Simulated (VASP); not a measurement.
OSZICAR of a VASP finite-difference run for the elastic constants of Os (hcp). Each ionic step after the first has displaced atoms or a strained cell:

### OSZICAR
```
...
DAV:  13    -0.244631102502E+02   -0.99058E-07   -0.11350E-10  1456   0.175E-04
   6 F= -.24463110E+02 E0= -.24462633E+02  d E =-.143051E-02
       N       E                     dE             d eps       ncg     rms          rms(c)
DAV:   1    -0.245415377625E+02   -0.78428E-01   -0.44102E+00  2904   0.187E+01    0.319E+00
DAV:   2    -0.244784928840E+02    0.63045E-01   -0.63316E-02  3496   0.318E+00    0.143E+00
DAV:   3    -0.244611558352E+02    0.17337E-01   -0.48291E-02  3204   0.215E+00    0.268E-01
DAV:   4    -0.244612577609E+02   -0.10193E-03   -0.15811E-03  2948   0.441E-01    0.907E-02
DAV:   5    -0.244613062169E+02   -0.48456E-04   -0.25437E-04  3084   0.122E-01    0.444E-02
DAV:   6    -0.244613093774E+02   -0.31605E-05   -0.32080E-05  3088   0.622E-02    0.664E-03
DAV:   7    -0.244613100377E+02   -0.66033E-06   -0.97829E-07  3340   0.122E-02    0.613E-03
DAV:   8    -0.244613102672E+02   -0.22946E-06   -0.36599E-07  2868   0.453E-03    0.158E-03
DAV:   9    -0.244613101601E+02    0.10709E-06   -0.21212E-08  1476   0.126E-03    0.118E-03
DAV:  10    -0.244613101660E+02   -0.59370E-08   -0.91685E-09  1452   0.131E-03
   7 F= -.24461310E+02 E0= -.24460753E+02  d E =-.167223E-02
       N       E                     dE             d eps       ncg     rms          rms(c)
DAV:   1    -0.245026417701E+02   -0.41332E-01   -0.16552E+00 12076   0.113E+01    0.162E+00
DAV:   2    -0.244806501245E+02    0.21992E-01   -0.22192E-02 14592   0.191E+00    0.769E-01
DAV:   3    -0.244749490043E+02    0.57011E-02   -0.16278E-02 13216   0.121E+00    0.140E-01
DAV:   4    -0.244749619286E+02   -0.12924E-04   -0.64489E-04 12340   0.292E-01    0.472E-02
DAV:   5    -0.244749656334E+02   -0.37047E-05   -0.81760E-05 12924   0.692E-02    0.128E-02
DAV:   6    -0.244749664710E+02   -0.83769E-06   -0.61166E-06 13276   0.275E-02    0.467E-03
DAV:   7    -0.244749667381E+02   -0.26701E-06   -0.44504E-07 12564   0.838E-03    0.215E-03
DAV:   8    -0.244749667547E+02   -0.16664E-07   -0.32785E-08  6132   0.156E-03
   8 F= -.24474967E+02 E0= -.24474701E+02  d E =-.798234E-03
       N       E                     dE             d eps       ncg     rms          rms(c)
DAV:   1    -0.245023282693E+02   -0.27362E-01   -0.11928E+00 12204   0.892E+00    0.810E-01
DAV:   2    -0.244806867717E+02    0.21641E-01   -0.21447E-02 14160   0.179E+00    0.384E-01
DAV:   3    -0.244749762616E+02    0.57105E-02   -0.11881E-02 12984   0.891E-01    0.795E-02
DAV:   4    -0.244749823593E+02   -0.60977E-05   -0.69408E-04 12724   0.364E-01    0.408E-02
DAV:   5    -0.244749694017E+02    0.12958E-04   -0.27836E-05 13752   0.449E-02    0.126E-02
DAV:   6    -0.244749667820E+02    0.26197E-05   -0.45133E-06 13376   0.245E-02    0.185E-03
DAV:   7    -0.244749667999E+02   -0.17902E-07   -0.22845E-07  9028   0.487E-03
   9 F= -.24474967E+02 E0= -.24474701E+02  d E =-.798181E-03
       N       E                     dE             d eps       ncg     rms          rms(c)
DAV:   1    -0.244633765867E+02    0.11590E-01   -0.10379E+00 10432   0.901E+00    0.461E-01
DAV:   2    -0.244637050726E+02   -0.32849E-03   -0.11497E-02 12796   0.143E+00    0.254E-01
DAV:   3    -0.244706956026E+02   -0.69905E-02   -0.61078E-03 11444   0.653E-01    0.577E-02
DAV:   4    -0.244726508123E+02   -0.19552E-02   -0.51061E-04 11232   0.263E-01    0.271E-02
DAV:   5    -0.244741015650E+02   -0.14508E-02   -0.61341E-05 11736   0.671E-02    0.673E-03
DAV:   6    -0.244742101045E+02   -0.10854E-03   -0.48822E-06 11004   0.256E-02    0.254E-03
DAV:   7    -0.244742219218E+02   -0.11817E-04   -0.67135E-08  6256   0.252E-03    0.474E-04
DAV:   8    -0.244742234455E+02   -0.15237E-05   -0.86635E-09  5228   0.983E-04    0.250E-04
DAV:   9    -0.244742226783E+02    0.76721E-06   -0.16769E-09  5204   0.534E-04    0.104E-04
DAV:  10    -0.244742226007E+02    0.77575E-07   -0.53883E-10  5192   0.228E-04
  10 F= -.24474223E+02 E0= -.24473791E+02  d E =-.129619E-02
       N       E                     dE             d eps       ncg     rms          rms(c)
DAV:   1    -0.244964613502E+02   -0.22239E-01   -0.11400E+00 10628   0.867E+00    0.745E-01
DAV:   2    -0.244795779851E+02    0.16883E-01   -0.17405E-02 12536   0.164E+00    0.375E-01
DAV:   3    -0.244741872626E+02    0.53907E-02   -0.10591E-02 11532   0.887E-01    0.652E-02
DAV:   4    -0.244742292341E+02   -0.41971E-04   -0.68407E-04 10924   0.330E-01    0.323E-02
DAV:   5    -0.244742233145E+02    0.59195E-05   -0.11366E-05 12408   0.315E-02    0.687E-03
DAV:   6    -0.244742225993E+02    0.71521E-06   -0.12244E-06 11152   0.130E-02    0.142E-03
DAV:   7    -0.244742226026E+02   -0.32787E-08   -0.75890E-08  5400   0.281E-03
  11 F= -.24474223E+02 E0= -.24473791E+02  d E =-.129621E-02
       N       E                     dE             d eps       ncg     rms          rms(c)
DAV:   1    -0.244854191051E+02   -0.11197E-01   -0.85562E-01 10460   0.737E+00    0.456E-01
DAV:   2    -0.244781326328E+02    0.72865E-02   -0.10098E-02 12436   0.131E+00    0.252E-01
DAV:   3    -0.244743842355E+02    0.37484E-02   -0.53669E-03 11788   0.639E-01    0.558E-02
DAV:   4    -0.244742644840E+02    0.11975E-03   -0.47025E-04 11064   0.245E-01    0.259E-02
DAV:   5    -0.244742206203E+02    0.43864E-04   -0.49190E-05 11996   0.620E-02    0.605E-03
DAV:   6    -0.244742224974E+02   -0.18771E-05   -0.38036E-06 10864   0.229E-02    0.209E-03
DAV:   7    -0.244742239295E+02   -0.14322E-05   -0.40858E-08  5728   0.204E-03    0.536E-04
DAV:   8    -0.244742240332E+02   -0.10368E-06   -0.52614E-09  5212   0.832E-04    0.179E-04
DAV:   9    -0.244742241398E+02   -0.10656E-06   -0.10534E-09  5188   0.373E-04    0.933E-05
DAV:  10    -0.244742241855E+02   -0.45731E-07   -0.31387E-10  5172   0.180E-04
  12 F= -.24474224E+02 E0= -.24473793E+02  d E =-.129371E-02
       N       E                     dE             d eps       ncg     rms          rms(c)
DAV:   1    -0.244965043132E+02   -0.22280E-01   -0.11306E+00 10572   0.867E+00    0.743E-01
DAV:   2    -0.244795777930E+02    0.16927E-01   -0.16784E-02 12364   0.161E+00    0.374E-01
DAV:   3    -0.244741888053E+02    0.53890E-02   -0.10587E-02 11464   0.890E-01    0.662E-02
DAV:   4    -0.244742309237E+02   -0.42118E-04   -0.68982E-04 10876   0.326E-01    0.338E-02
DAV:   5    -0.244742248881E+02    0.60356E-05   -0.11063E-05 12652   0.309E-02    0.732E-03
DAV:   6    -0.244742241932E+02    0.69490E-06   -0.11741E-06 11220   0.130E-02    0.139E-03
DAV:   7    -0.244742241997E+02   -0.65725E-08   -0.70211E-08  5372   0.276E-03
  13 F= -.24474224E+02 E0= -.24473793E+02  d E =-.129373E-02
       N       E                     dE             d eps       ncg     rms          rms(c)
DAV:   1    -0.244823986703E+02   -0.81745E-02   -0.14475E+00 12192   0.931E+00    0.284E-01
DAV:   2    -0.244802086479E+02    0.21900E-02   -0.10228E-02 15028   0.142E+00    0.181E-01
DAV:   3    -0.244787739233E+02    0.14347E-02   -0.43561E-03 13316   0.578E-01    0.154E-02
DAV:   4    -0.244788023751E+02   -0.28452E-04   -0.29459E-04 13172   0.198E-01    0.943E-03
DAV:   5    -0.244788092259E+02   -0.68508E-05   -0.11496E-05 13084   0.265E-02    0.130E-03
DAV:   6    -0.244788098111E+02   -0.58517E-06   -0.22177E-07 12428   0.546E-03    0.838E-04
DAV:   7    -0.244788097536E+02    0.57472E-07   -0.13966E-08  6388   0.122E-03
  14 F= -.24478810E+02 E0= -.24478418E+02  d E =-.117554E-02
       N       E                     dE             d eps       ncg     rms          rms(c)
DAV:   1    -0.244802844508E+02   -0.14746E-02   -0.23339E+00 12000   0.106E+01    0.212E-01
DAV:   2    -0.244797074268E+02    0.57702E-03   -0.96645E-03 14460   0.129E+00    0.131E-01
DAV:   3    -0.244788265895E+02    0.88084E-03   -0.20206E-03 12388   0.343E-01    0.177E-02
DAV:   4    -0.244788162277E+02    0.10362E-04   -0.21124E-05 14184   0.487E-02    0.105E-02
DAV:   5    -0.244788097694E+02    0.64583E-05   -0.15348E-05 12596   0.291E-02    0.137E-03
DAV:   6    -0.244788097227E+02    0.46615E-07   -0.19749E-07 11396   0.538E-03
  15 F= -.24478810E+02 E0= -.24478418E+02  d E =-.117562E-02
       N       E                     dE             d eps       ncg     rms          rms(c)
DAV:   1    -0.244779273486E+02    0.88242E-03   -0.19795E+00  4032   0.999E+00    0.157E-01
DAV:   2    -0.244782175555E+02   -0.29021E-03   -0.96469E-03  4784   0.135E+00    0.102E-01
DAV:   3    -0.244778303513E+02    0.38720E-03   -0.51337E-04  4184   0.183E-01    0.284E-02
DAV:   4    -0.244777993870E+02    0.30964E-04   -0.84009E-05  4484   0.738E-02    0.518E-03
DAV:   5    -0.244777988361E+02    0.55085E-06   -0.23276E-06  4688   0.145E-02    0.189E-03
DAV:   6    -0.244777990888E+02   -0.25275E-06   -0.37908E-07  4344   0.493E-03    0.457E-04
DAV:   7    -0.244777990250E+02    0.63824E-07   -0.85830E-09  2104   0.954E-04
  16 F= -.24477799E+02 E0= -.24477389E+02  d E =-.123131E-02
       N       E                     dE             d eps       ncg     rms          rms(c)
DAV:   1    -0.244782319949E+02   -0.43291E-03   -0.35448E+00  4032   0.131E+01    0.245E-01
DAV:   2    -0.244786371455E+02   -0.40515E-03   -0.17621E-02  4448   0.182E+00    0.157E-01
DAV:   3    -0.244778626807E+02    0.77446E-03   -0.87728E-04  4232   0.245E-01    0.377E-02
DAV:   4    -0.244778008312E+02    0.61849E-04   -0.10272E-04  4660   0.834E-02    0.747E-03
DAV:   5    -0.244777991326E+02    0.16986E-05   -0.45697E-06  4368   0.201E-02    0.198E-03
DAV:   6    -0.244777988641E+02    0.26849E-06   -0.60162E-07  4528   0.601E-03    0.650E-04
DAV:   7    -0.244777988544E+02    0.96906E-08   -0.15541E-08  2112   0.119E-03
  17 F= -.24477799E+02 E0= -.24477388E+02  d E =-.123131E-02
```

Question: Which electronic solver shows in the log?

Answer: It is blocked Davidson (ALGO = Normal, or the opening steps of other solvers). The INCAR had ALGO = Normal.

Question: Can the final energy be trusted as converged?

Answer: Self-consistency was reached, but this is the energy of a distorted structure, the last of the finite-difference steps, and not that of Os at equilibrium. It stopped with EDIFF = 1E-7, NELM = 100 (PBEsol GGA, plane waves, VASP's PBE PAW potentials (set 64)).

The crystal is elemental Os in the hcp structure. It was relaxed first.
